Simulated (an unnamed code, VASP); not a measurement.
# Cross-check of WSeS between VASP and the unnamed code, part 2 of 2

Wanted: the spread between two codes on one cell, functional and k mesh. The structure shown is the start of the unnamed-code relaxation below; VASP solves that cell, so the two are compared at the walk's first step.

VASP 6.6.1 and the unnamed code.

So far. Step 4 (Differences): The forces differ by 15 meV/Å r.m.s., which is 22.0 % of the r.m.s. force of 0.067 eV/Å (both taken over all components). Where the cell holds vacuum, a pressure given here is an average over it and none of the material.

## (6) the unnamed code: relaxation, PBEsol

Level of this step: the unnamed code beside VASP: Kohn-Sham DFT, plane waves, PBEsol (unnamed code).

The two programs are compared at the cell with which this relaxation starts, whose forces are those of its first step.

The structure compared here is the start of the unnamed-code relaxation; VASP solves that cell, so the two are compared at the walk's first step.

input.yaml reads:

```yaml
crystal:
  lattice:
    - [3.2069962185, 0.0, 0.0]
    - [-1.6034981092, 2.7495667931, 0.0]
    - [0.0, 0.0, 30.4]
  atoms:
    - { symbol: W, position: [0.3333333333, 0.6666666667, 0.3297456079] }
    - { symbol: S, position: [0.6666666667, 0.3333333333, 0.3801879083] }
    - { symbol: Se, position: [0.6666666667, 0.3333333333, 0.2736191153] }
  periodic: [true, true, false]
kpoints:
  mp_grid: { grid: [12, 12, 1] }
hamiltonian:
  xc: pbesol
  pseudopotentials: { kind: paw, paw: { folder: soft_1 }, xc_functional: pbe }
scf:
  occupations: { method: fixed }
output:
  forces: true
  stress: true
  eigenvalues: true
relax:
  adjacent_minimum: "off"
  f_tol: 0.001
  max_steps: 60
```

The run is started by

```sh
> dft run input.yaml --threads 4 --pin off --max-ram 16384MiB --backend cpu --events-out ev --progress --plain --runs-dir out
```

Numbers of over 12 decimals in the logs are rounded to 6 here.

Output:

```text
[...]
Crystal: 3 atoms, lattice volume = 268.063 Å³
Basis set: ecut = 420 eV, 5273 PW (Γ), exchange–correlation on 48×48×432 points (8 copies of the dense FFT grid, shifted against one another)
Bands: 22, of which v1, the nominal top of the filled ones, is band 18 counted from 1 (17 counted from 0)
Symmetry: 2 space group operations
[...]
--- Relaxed structure (6 steps of the walk, 6 accepted, 0 SCFs on fresh bases) ---
  F+E_penalty+E_count = -16568.88302467 eV   max|allowed force component| = 1.244e-5 eV/Å
  cell:  # Å, volume = 268.0626 Å³
    - [3.2069962185, -2.9159130801662505e-11, 0.0]
    - [-1.603498109225, 2.749567, 0.0]
    - [0.0, 0.0, 30.4]
  atoms:
    - { symbol: W, position: [0.332884, 0.665769, 0.329748] }
    - { symbol: S, position: [0.666925, 0.333850, 0.380385] }
    - { symbol: Se, position: [0.666857, 0.333714, 0.273420] }
[key lines of the parts left out:]
SCF converged after 4 iterations
Free energy (F): -16568.883025 eV
Fermi energy:    -5.440812 eV
P = ½ c Tr σ = 0.8728 N/m
```

Elapsed: 47 s, on 4 threads of Arm Neoverse V1, shared host; peak memory 0.69 GiB.

## (7) VASP: single point, PBEsol, start cell, pair 2

The same cell, functional and mesh now go to VASP, with its own data sets.

INCAR reads:

```
SYSTEM = WSeS
PREC = Accurate
ENCUT = 520
EDIFF = 1E-06
NELM = 120
ISMEAR = 0
SIGMA = 0.01
LREAL = .FALSE.
ALGO = Normal
GGA = PS
NBANDS = 15
LASPH = .TRUE.
LORBIT = 11
LWAVE = .FALSE.
LCHARG = .FALSE.
ISIF = 2
LDIPOL = .TRUE.
IDIPOL = 3
DIPOL = 0.5 0.5 0.328
LVHAR = .TRUE.
GGA_COMPAT = .FALSE.
EFERMI = MIDGAP
NELMDL = -8
KPAR = 2
```

POSCAR reads:

```
WSeS
1.0
    3.2069962185      0.0000000000      0.0000000000
   -1.6034981092      2.7495667931      0.0000000000
    0.0000000000      0.0000000000     30.4000000000
W S Se
1 1 1
Direct
    0.3333334190      0.6666668381      0.3297455921
    0.6666666186      0.3333332372      0.3801878947
    0.6666666186      0.3333332372      0.2736191118
```

KPOINTS reads:

```
Automatic mesh
0
Gamma
12 12 1
0 0 0
```

Potentials, in the order of the species: W, S and Se (PBE family, release 64).

The run is started by

```sh
> mpirun -np 2 vasp_std
```

Output:

```text
[banner, memory and clock lines left out]
running    2 mpi-ranks, on    1 nodes
[...]
[... a notice as in an earlier step ...]

 LDA part: xc-table for (Slater+PW92), standard interpolation
 POSCAR, INCAR and KPOINTS ok, starting setup
[...]
entering main loop
       N       E                     dE             d eps       ncg     rms          rms(c)
DAV:   1     0.137727006116E+03    0.13773E+03   -0.57874E+03  1290   0.852E+02
DAV:   2    -0.761740298763E+01   -0.14534E+03   -0.13465E+03  2169   0.158E+02
DAV:   3    -0.250934486378E+02   -0.17476E+02   -0.17342E+02  1850   0.701E+01
DAV:   4    -0.254480710363E+02   -0.35462E+00   -0.35338E+00  1657   0.126E+01
[...]
DAV:  25    -0.242725473097E+02   -0.25157E-05   -0.47777E-08  1254   0.584E-04    0.269E-04
DAV:  26    -0.242725493716E+02   -0.20619E-05   -0.52642E-08  1219   0.694E-04    0.152E-04
DAV:  27    -0.242725503233E+02   -0.95170E-06   -0.16472E-08  1198   0.525E-04
   1 F= -.24272550E+02 E0= -.24272550E+02  d E =0.000000E+00
```

From OUTCAR (step 7):

```text
  Total        0.1478274      0.8634663      0.3161805      0.0000000      0.0076725      0.0000000
  in kB        0.8835459      5.1608314      1.8897718      0.0000000      0.0458576      0.0000000
  external PRESSURE =       2.6447164 kB  Pullay stress =       0.0000000 kB

 POSITION                                       TOTAL-FORCE (eV/Angst)
 -----------------------------------------------------------------------------------
     -0.00000      1.83305     10.02427        -0.000000     -0.081386      0.010265
      1.60350      0.91652     11.55771         0.000000      0.045238      0.097243
      1.60350      0.91652      8.31802         0.000000      0.036148     -0.107508
 -----------------------------------------------------------------------------------
    total drift:                                0.000000     -0.000058      0.000179

  FREE ENERGIE OF THE ION-ELECTRON SYSTEM (eV)
  ---------------------------------------------------
  free  energy   TOTEN  =       -24.2725503233 eV

  energy  without entropy=      -24.2725503233  energy(sigma->0) =      -24.27255032

[... 1 part as in an earlier step ...]

[... 2 further parts left out ...]
[key lines of the parts left out:]
E-fermi :  -2.2712
```

The run ends at a pressure of 0.26 GPa, with forces up to 0.11 eV/Å.

## (8) Side by side

What differs besides the data sets and the points named for the pairs above, as far as they apply: the data sets hold 36 valence electrons in the unnamed code (on its PAW soft_1 files) and 18 in VASP. Total energies have different zeros and are not compared.

Forces (eV/Å; atoms numbered as in POSCAR):

| atom | unnamed code x, y, z | VASP x, y, z |
| --- | --- | --- |
| W1 | 0.000, -0.080, -0.002 | 0.000, -0.081, 0.010 |
| S2 | 0.000, 0.044, 0.117 | 0.000, 0.045, 0.097 |
| Se3 | 0.000, 0.035, -0.115 | 0.000, 0.036, -0.108 |

The forces differ by 8.3 meV/Å r.m.s., which is 14.1 % of the r.m.s. force of 0.059 eV/Å (both taken over all components). Where the cell holds vacuum, a pressure given here is an average over it and none of the material.

## (9) the unnamed code: relaxation, PBEsol

The two programs are compared at the cell with which this relaxation starts, whose forces are those of its first step.

The structure compared here is the start of the unnamed-code relaxation; VASP solves that cell, so the two are compared at the walk's first step.

Edit input.yaml of step 6 so:

```diff
@@ -2,4 +2,4 @@
   lattice:
-    - [3.2069962185, 0.0, 0.0]
-    - [-1.6034981092, 2.7495667931, 0.0]
+    - [3.2390661806, 0.0, 0.0]
+    - [-1.6195330903, 2.777340195, 0.0]
     - [0.0, 0.0, 30.4]
```

The run is started by

```sh
> dft run input.yaml --threads 4 --pin off --max-ram 16384MiB --backend cpu --events-out ev --progress --plain --runs-dir out
```

Output:

```text
[...]
Crystal: 3 atoms, lattice volume = 273.478 Å³
Basis set: ecut = 420 eV, 5425 PW (Γ), exchange–correlation on 48×48×432 points (8 copies of the dense FFT grid, shifted against one another)
Bands: 22, of which v1, the nominal top of the filled ones, is band 18 counted from 1 (17 counted from 0)
Symmetry: 2 space group operations
[...]
--- Relaxed structure (6 steps of the walk, 6 accepted, 0 SCFs on fresh bases) ---
  F+E_penalty+E_count = -16568.88323919 eV   max|allowed force component| = 1.882e-5 eV/Å
  cell:  # Å, volume = 273.4781 Å³
    - [3.2390661806, 0.0, 0.0]
    - [-1.6195330903, 2.777340195, 0.0]
    - [0.0, 0.0, 30.4]
  atoms:
    - { symbol: W, position: [0.332897, 0.665795, 0.329744] }
    - { symbol: S, position: [0.666916, 0.333831, 0.379989] }
    - { symbol: Se, position: [0.666853, 0.333707, 0.273820] }
[key lines of the parts left out:]
SCF converged after 4 iterations
Free energy (F): -16568.883239 eV
Fermi energy:    -5.481645 eV
P = ½ c Tr σ = -0.8144 N/m
```

Run time: 49 s. Hardware: 4 threads of Arm Neoverse V1, shared host; peak memory 0.7 GiB.

## (10) VASP: single point, PBEsol, start cell, pair 3

The same cell, functional and mesh now go to VASP, with its own data sets.

INCAR is that of step 7.

POSCAR reads:

```
WSeS
1.0
    3.2390661806      0.0000000000      0.0000000000
   -1.6195330903      2.7773401950      0.0000000000
    0.0000000000      0.0000000000     30.4000000000
W S Se
1 1 1
Direct
    0.3333333099      0.6666666199      0.3297455921
    0.6666666549      0.3333333099      0.3801878947
    0.6666666549      0.3333333099      0.2736191118
```

KPOINTS is that of step 7.

The run is started by

```sh
> mpirun -np 2 vasp_std
```

Output:

```text
[... set-up lines as in an earlier step ...]
 entering main loop
       N       E                     dE             d eps       ncg     rms          rms(c)
DAV:   1     0.137488897880E+03    0.13749E+03   -0.56245E+03  1290   0.842E+02
DAV:   2    -0.748599119041E+01   -0.14497E+03   -0.13386E+03  2156   0.158E+02
DAV:   3    -0.251174291106E+02   -0.17631E+02   -0.17501E+02  1822   0.703E+01
DAV:   4    -0.254866577702E+02   -0.36923E+00   -0.36687E+00  1691   0.128E+01
[...]
DAV:  25    -0.242705796702E+02   -0.25066E-05   -0.45767E-08  1282   0.627E-04    0.328E-04
DAV:  26    -0.242705820290E+02   -0.23588E-05   -0.65476E-08  1254   0.750E-04    0.194E-04
DAV:  27    -0.242705829756E+02   -0.94662E-06   -0.17516E-08  1240   0.541E-04
   1 F= -.24270583E+02 E0= -.24270583E+02  d E =0.000000E+00
```

OUTCAR, selected parts (step 10):

```text
  Total       -1.0628112     -0.3948064     -0.4565368      0.0000000      0.0062833      0.0000000
  in kB       -6.2265033     -2.3129823     -2.6746312      0.0000000      0.0368110      0.0000000
  external PRESSURE =      -3.7380389 kB  Pullay stress =       0.0000000 kB

 POSITION                                       TOTAL-FORCE (eV/Angst)
 -----------------------------------------------------------------------------------
     -0.00000      1.85156     10.02427        -0.000000     -0.072967      0.015124
      1.61953      0.92578     11.55771        -0.000000      0.040344     -0.143774
      1.61953      0.92578      8.31802         0.000000      0.032623      0.128650
 -----------------------------------------------------------------------------------
    total drift:                                0.000000     -0.000221      0.000120

  FREE ENERGIE OF THE ION-ELECTRON SYSTEM (eV)
  ---------------------------------------------------
  free  energy   TOTEN  =       -24.2705829756 eV

  energy  without entropy=      -24.2705829756  energy(sigma->0) =      -24.27058298

[... 1 part as in an earlier step ...]

[... 2 further parts left out ...]
[key lines of the parts left out:]
E-fermi :  -2.3548
```

The run ends at a pressure of -0.37 GPa, with forces up to 0.15 eV/Å.

## (11) Side by side

What differs besides the data sets and the points named for the pairs above, as far as they apply: the data sets hold 36 valence electrons in the unnamed code (on its PAW soft_1 files) and 18 in VASP. Total energies have different zeros and are not compared.

Forces (eV/Å; atoms numbered as in POSCAR):

| atom | unnamed code x, y, z | VASP x, y, z |
| --- | --- | --- |
| W1 | 0.000, -0.072, 0.003 | 0.000, -0.073, 0.015 |
| S2 | 0.000, 0.040, -0.115 | 0.000, 0.040, -0.144 |
| Se3 | 0.000, 0.032, 0.112 | 0.000, 0.033, 0.129 |

The forces differ by 12 meV/Å r.m.s., which is 16.8 % of the r.m.s. force of 0.071 eV/Å (both taken over all components). Where the cell holds vacuum, a pressure given here is an average over it and none of the material.

## (12) Outcome

```json
{
  "r.m.s. force difference (single point, PBEsol, start cell, pair 1)": "15 meV/Å",
  "r.m.s. force difference (single point, PBEsol, start cell, pair 2)": "8.3 meV/Å",
  "r.m.s. force difference (single point, PBEsol, start cell, pair 3)": "12 meV/Å"
}
```

In words: The r.m.s. force difference is 15 meV/Å (single point, PBEsol, start cell, pair 1), beyond the 12 meV/Å picked in this series as the mark of a large difference. The data sets hold unlike numbers of valence electrons (36 in the unnamed code and 18 in VASP), so part of the differences may come from the potentials. Single point, PBEsol, start cell, pair 1, VASP with the data sets W, S and Se_sv_GW and a cutoff of 620 eV: r.m.s. force difference goes from 15 to 32 meV/Å. 13 further pairs of this series are not shown here. How closely two codes agree says nothing of how well the functional describes the real material.

[Lines on the potential files, build, host, timing and source positions are cut from VASP's logs without a mark.]

[Logs are printed without paths, hosts, clocks, repeated set-up lines and the standing remarks that a program may print on its own settings, such as how far it seeks lower states.]

[Hosts, paths, dates, database ids (printed as entryN), source tags and the programs' standing remarks are cut or masked in the printed files.]

[VASP runs that did not converge can be left out without a line of their own.]
